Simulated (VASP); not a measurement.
# SbCI (P1) in VASP: single point with PBE

Aim: the single point of SbCI with PBE.

All numbers are computed with VASP 6.6.1; they aren't measurements. Logs are shortened: lines on timing, memory, paths and dates and some standing lists are left out, and cuts for length are marked.

## 1. Starting point

The typed cell holds 6 atoms: a = 3.954 Å, b = 4.173 Å, c = 10.539 Å, α = 86.29°, β = 88.89°, γ = 117.34°.

The cell was built by a generator and needn't be a form met in nature.

## 2. Single point, PBE

INCAR reads:

```
  PREC = Accurate
  ENCUT = 520
  EDIFF = 1E-6
  ISMEAR = -1
  SIGMA = 0.1
  LREAL = False
  LASPH = True
  NELM = 100
  ALGO = Normal
  ISIF = 2
  LWAVE = False
  LCHARG = True
  GGA = PE
  LELF = True
  LVHAR = True
  NBANDS = 25
```

KPOINTS reads:

```
Automatic mesh
0
Gamma
  5 5 2
  0 0.5 0.5
```

POSCAR reads:

```
SbCI
1.0
    0.0322330000      3.9538780000     -0.0361620000
    3.6902940000     -1.9470320000     -0.0370360000
    0.7190830000      0.1017750000    -10.5142720000
Sb C I
2 2 2
Direct
    0.1755580000      0.2644630000      0.8581820000
    0.8759450000      0.7579950000      0.1219350000
    0.4073440000      0.8492200000      0.9522870000
    0.5772650000      0.1394670000      0.0336950000
    0.1869570000      0.3560490000      0.3290400000
    0.8152090000      0.6705420000      0.6713950000
```

Potentials or basis: VASP PAW PBE potentials, release 64 (Sb, C, I).

Command:

```
cat potpaw_PBE.64/Sb/POTCAR potpaw_PBE.64/C/POTCAR potpaw_PBE.64/I/POTCAR > POTCAR
mpirun -np 1 vasp_std > vasp.out
```

OUTCAR:

```text
PREC = Accurate
   ENCUT = 520
   EDIFF = 1E-6
   ISMEAR = -1
   LREAL = False
   LASPH = True
   NELM = 100
   ISIF = 2
   GGA = PE

 ion  position               nearest neighbor table
   1  0.176  0.264  0.858-   3 2.46   3 2.47   4 2.64   4 2.80   3 2.84   6 2.93   6 3.09   2 3.23
                             6 3.27
   2  0.876  0.758  0.122-   4 2.52   4 2.54   4 2.60   3 2.61   3 2.73   5 3.18   1 3.23   5 3.24
                             5 3.26
   3  0.407  0.849  0.952-   4 1.44   1 2.46   1 2.47   2 2.61   2 2.73   1 2.84
   4  0.577  0.139  0.034-   3 1.44   2 2.52   2 2.54   2 2.60   1 2.64   1 2.80
   5  0.187  0.356  0.329-   2 3.18   2 3.24   2 3.26
   6  0.815  0.671  0.671-   1 2.93   1 3.09   1 3.27

  LATTYP: Found a triclinic cell.
 ALAT       =     3.9541747427
 B/A-ratio  =     1.0552386763
 C/A-ratio  =     2.8648299994
 COS(alpha) =     0.1001359963
 COS(beta)  =     0.3670502801
 COS(gamma) =     0.4592978246

  Lattice vectors:

 A1 = (  -0.0322330000,  -3.9538780000,   0.0361620000)
 A2 = (   3.6902940000,  -1.9470320000,  -0.0370360000)
 A3 = (  -0.7513160000,  -4.0556530000,  10.5504340000)

Analysis of symmetry for initial positions (statically):
=====================================================================
 Subroutine PRICEL returns:
 Original cell was already a primitive cell.

 Routine SETGRP: Setting up the symmetry group for a
 triclinic supercell.

 Subroutine GETGRP returns: Found  1 space group operations
 (whereof  1 operations were pure point group operations)
 out of a pool of  2 trial point group operations.

The static configuration has the point symmetry C_1 .

Analysis of symmetry for dynamics (positions and initial velocities):
=====================================================================
 Subroutine PRICEL returns:
 Original cell was already a primitive cell.

 Routine SETGRP: Setting up the symmetry group for a
 triclinic supercell.

 Subroutine GETGRP returns: Found  1 space group operations
 (whereof  1 operations were pure point group operations)
 out of a pool of  2 trial point group operations.

The dynamic configuration has the point symmetry C_1 .

 Subroutine INISYM returns: Found  1 space group operations
 (whereof  1 operations are pure point group operations),
 and found     1 'primitive' translations

----------------------------------------------------------------------------------------

                                     Primitive cell

  volume of cell :     153.9039

  direct lattice vectors                    reciprocal lattice vectors
     0.032233000  3.953878000 -0.036162000     0.133040100  0.251937196  0.011537440
     3.690294000 -1.947032000 -0.037036000     0.270093623 -0.002033106  0.018452330
     0.719083000  0.101775000-10.514272000    -0.001408960 -0.000859332 -0.095213498

  length of vectors
     3.954174743  4.172598121 10.539324181     0.285140547  0.270730839  0.095227800

  position of ions in fractional coordinates (direct lattice)
     0.175558000  0.264463000  0.858182000
     0.875945000  0.757995000  0.121935000
     0.407344000  0.849220000  0.952287000
     0.577265000  0.139467000  0.033695000
     0.186957000  0.356049000  0.329040000
     0.815209000  0.670542000  0.671395000

  ion indices of the primitive-cell ions
   primitive index   ion index
                 1           1
                 2           2
                 3           3
                 4           4
                 5           5
                 6           6

----------------------------------------------------------------------------------------

 KPOINTS: Automatic mesh

Automatic generation of k-mesh.
 Grid dimensions read from file:
 generate k-points for:    5    5    2

 Generating k-lattice:

  Cartesian coordinates                     Fractional coordinates (reciprocal lattice)
     0.026608020  0.050387439  0.002307488     0.200000000 -0.000000000  0.000000000
     0.054018725 -0.000406621  0.003690466     0.000000000  0.200000000  0.000000000
    -0.000704480 -0.000429666 -0.047606749     0.000000000 -0.000000000  0.500000000

  Length of vectors
     0.057028109  0.054146168  0.047613900

  Shift w.r.t. Gamma in fractional coordinates (k-lattice)
     0.000000000  0.500000000  0.500000000

 Subroutine IBZKPT returns following result:
 ===========================================

 Found     25 irreducible k-points:

 Following reciprocal coordinates:
            Coordinates               Weight
 -0.000000  0.100000  0.250000      2.000000
  0.200000  0.100000  0.250000      2.000000
  0.400000  0.100000  0.250000      2.000000
 -0.400000  0.100000  0.250000      2.000000
 -0.200000  0.100000  0.250000      2.000000
 -0.000000  0.300000  0.250000      2.000000
[... 16 lines left out ...]
  0.400000 -0.100000  0.250000      2.000000
 -0.400000 -0.100000  0.250000      2.000000
   k-points           NKPTS =     25   k-points in BZ     NKDIM =     25   number of bands    NBANDS=     25
   number of dos      NEDOS =    301   number of ions     NIONS =      6
   total plane-waves  NPLWV =  76800
   dimension x,y,z NGX =    30 NGY =   32 NGZ =   80
   dimension x,y,z NGXF=    60 NGYF=   64 NGZF=  160
   ions per type =               2   2   2
   NGX,Y,Z   is equivalent  to a cutoff of  12.61, 12.75, 12.62 a.u.
   NGXF,Y,Z  is equivalent  to a cutoff of  25.23, 25.50, 25.24 a.u.
 SYSTEM =  unknown system
   PREC   = accura    normal or accurate (medium, high low for compatibility)
   ISTART =      0    job   : 0-new  1-cont  2-samecut
   ICHARG =      2    charge: 1-file 2-atom 10-const
   ISPIN  =      1    spin polarized calculation?
   LNONCOLLINEAR =      F non collinear calculations
   LSORBIT =      F    spin-orbit coupling
   LASPH  =      T    aspherical Exc in radial PAW
   ENCUT  =  520.0 eV  38.22 Ry    6.18 a.u.   7.35  7.76 19.60*2*pi/ulx,y,z
   NELM   =    100;   NELMIN=  2; NELMDL= -5     # of ELM steps
   EDIFF  = 0.1E-05   stopping-criterion for ELM
   LREAL  =      F    real-space projection
   EDIFFG = 0.1E-04   stopping-criterion for IOM
   NSW    =      0    number of steps for IOM
   IBRION =     -1    ionic relax: 0-MD 1-quasi-New 2-CG
   NFREE  =      0    steps in history (QN), initial steepest desc. (CG)
   ISIF   =      2    stress and relaxation
   ISYM   =      2    0-nonsym 1-usesym 2-fastsym
   POTIM  = 0.5000    time-step for ionic-motion
   TEBEG  =    0.0;   TEEND  =   0.0 temperature during run
   PSTRESS=    0.0 pullay stress
   NELECT =      32.0000    total number of electrons
   NUPDOWN=      -1.0000    fix difference up-down
   EMIN   =  10.00;   EMAX   =-10.00  energy-range for DOS
   EFERMI =   0.00;   METHOD = LEGACY
   ISMEAR =    -1;   SIGMA  =   0.10  broadening in eV -4-tet -1-fermi 0-gaus
   EFERMI_NEDOS =   21; number of points for ismear=-14 and -15
   IALGO  =     38    algorithm
   IMIX   =      4    mixing-type and parameters
     AMIX     =   0.40;   BMIX     =  1.00
     AMIX_MAG =   1.60;   BMIX_MAG =  1.00
  volume/ion in A,a.u.               =      25.65       173.10
  Fermi-wavevector in a.u.,A,eV,Ry     =   0.969858  1.832766 12.797980  0.940625
  Thomas-Fermi vector in A             =   2.099946
   LORBIT       =      0    0 simple, 1 ext, 2 COOP (PROOUT), +10 PAW based schemes
   GGA     = PE    functional components
   LHFCALC =     F    Hartree Fock is set to
   AEXX    =    0.0000 exact exchange contribution
   IVDW    =     0    specifies the selected vdW correction
   LEPSILON=     F    determine dielectric tensor
   LRPA    =     F    only Hartree local field effects (RPA)
 non-spin polarized calculation
  energy-cutoff  :      520.00
  volume of cell :      153.90
 maximum number of plane-waves:      4163
 NGX is ok and might be reduce to    30
   NGX = 15   NGY = 15   NGZ = 39

 number of electron      32.0000000 magnetization

 Free energy of the ion-electron system (eV)
  ---------------------------------------------------
  ext. energy  EPLUGINS =         0.00000000
  ---------------------------------------------------
  free energy    TOTEN  =       -24.19427311 eV

  energy without entropy =      -24.09544708  energy(sigma->0) =      -24.14486009

 E-fermi :   5.9984     XC(G=0):  -9.1653

 val. band max:        5.9789589351   @ k =  -0.2000   0.1000   0.2500
 cond. band min:       6.0429530894   @ k =  -0.2000  -0.3000   0.2500
 fundamental gap:      0.0639941543
 Fermi energy:         5.9984168437

 k-point     1 :      -0.0000    0.1000    0.2500
  band No.  band energies     occupation
      1     -10.0593      2.00000
      2      -8.1787      2.00000
      3      -7.3651      2.00000
      4      -4.1786      2.00000
      5      -3.1422      2.00000
      6      -0.2171      2.00000
[... 17 lines left out ...]
     24      10.7969      0.00000
     25      11.4372      0.00000

 k-point     2 :       0.2000    0.1000    0.2500
  band No.  band energies     occupation
      1      -9.6893      2.00000
      2      -7.8622      2.00000
      3      -7.1088      2.00000
      4      -4.2555      2.00000
      5      -3.7295      2.00000
      6      -0.9000      2.00000
[... 17 lines left out ...]
     24      11.4674      0.00000
     25      11.7649      0.00000

 k-point     3 :       0.4000    0.1000    0.2500
  band No.  band energies     occupation
      1      -9.1201      2.00000
      2      -7.4584      2.00000
      3      -6.7588      2.00000
      4      -5.2286      2.00000
      5      -3.6967      2.00000
      6      -1.2483      2.00000
[... 552 lines left out ...]
 k-point    23 :       0.4000   -0.1000    0.2500
  band No.  band energies     occupation
      1      -9.2837      2.00000
      2      -7.6074      2.00000
      3      -6.8750      2.00000
      4      -4.9474      2.00000
      5      -3.7070      2.00000
      6      -0.6377      2.00000
[... 17 lines left out ...]
     24      11.0185      0.00000
     25      11.4933      0.00000

 k-point    24 :      -0.4000   -0.1000    0.2500
  band No.  band energies     occupation
      1      -9.1199      2.00000
      2      -7.4598      2.00000
      3      -6.7572      2.00000
      4      -5.2302      2.00000
      5      -3.6908      2.00000
      6      -1.2540      2.00000
[... 17 lines left out ...]
     24      10.7061      0.00000
     25      11.8284      0.00000

 [... further k-points ...]
[... 5 lines left out ...]
  --------------------------------------------------------------------------------------
  -------------------------------------------------------------------------------------
  Total       -0.4836620      3.4399231      1.4384385      1.7651652      0.3053433     -0.0247914
  in kB       -5.0350397     35.8104372     14.9744957     18.3758001      3.1786977     -0.2580843
  external PRESSURE =      15.2499644 kB  Pullay stress =       0.0000000 kB

 VOLUME and BASIS-vectors are now :
 -----------------------------------------------------------------------------
  energy-cutoff  :      520.00
  volume of cell :      153.90
      direct lattice vectors                 reciprocal lattice vectors
     0.032233000  3.953878000 -0.036162000     0.133040100  0.251937196  0.011537440
     3.690294000 -1.947032000 -0.037036000     0.270093623 -0.002033106  0.018452330
     0.719083000  0.101775000-10.514272000    -0.001408960 -0.000859332 -0.095213498

 POSITION                                       TOTAL-FORCE (eV/Angst)
 -----------------------------------------------------------------------------------
      1.59871      0.26656     -9.03930         0.244495      0.000087     -0.656108
      2.91314      1.99995     -1.34181        -0.036481      0.081334     -0.223371
      3.83177      0.05405    -10.05879         2.145620     -0.962284     -0.525698
      0.55751      2.01432     -0.38032        -2.261725      0.672982      0.536426
      1.55656      0.07945     -3.47956         0.279487     -0.067588      0.115560
      2.98356      1.98600     -7.11354        -0.371396      0.275469      0.753190
 -----------------------------------------------------------------------------------
    total drift:                               -0.000175      0.000098     -0.000081

  FREE ENERGIE OF THE ION-ELECTRON SYSTEM (eV)
  ---------------------------------------------------
  free  energy   TOTEN  =       -24.1942731124 eV

  energy  without entropy=      -24.0954470774  energy(sigma->0) =      -24.14486009
```

It took 68 s on 1 thread of Intel Xeon Platinum 8375C at 2.90GHz (Ice Lake), shared host; peak memory 0.3 GiB.

Results:

```yaml
Free_energy: -24.1943 eV
Pressure: 1.5 GPa
Largest_force: 2.420 eV/Å
Band_gap_on_the_k_mesh: none (metal or under the smearing width)
```

Forces in eV/Å, atoms in the order of the input:
```
Sb   0.244  0.000 -0.656
Sb  -0.036  0.081 -0.223
C    2.146 -0.962 -0.526
C   -2.262  0.673  0.536
I    0.279 -0.068  0.116
I   -0.371  0.275  0.753
```

Stress tensor (GPa, compression positive):
```
-0.50  1.84 -0.03
 1.84  3.58  0.32
-0.03  0.32  1.50
```

Levels at points of the mesh, in eV from the Fermi level:
| k point | band 13 | band 14 | band 15 | band 16 | band 17 | band 18 | band 19 | band 20 |
| --- | --- | --- | --- | --- | --- | --- | --- | --- |
| (0.00, 0.10, 0.25) | -2.12 | -1.51 | -1.35 | -0.49 | -0.28 | 0.32 | 0.69 | 1.30 |

Caveat: forces of over 1 eV/Å show positions far from the minimum, so gaps and moduli don't describe the material at rest.
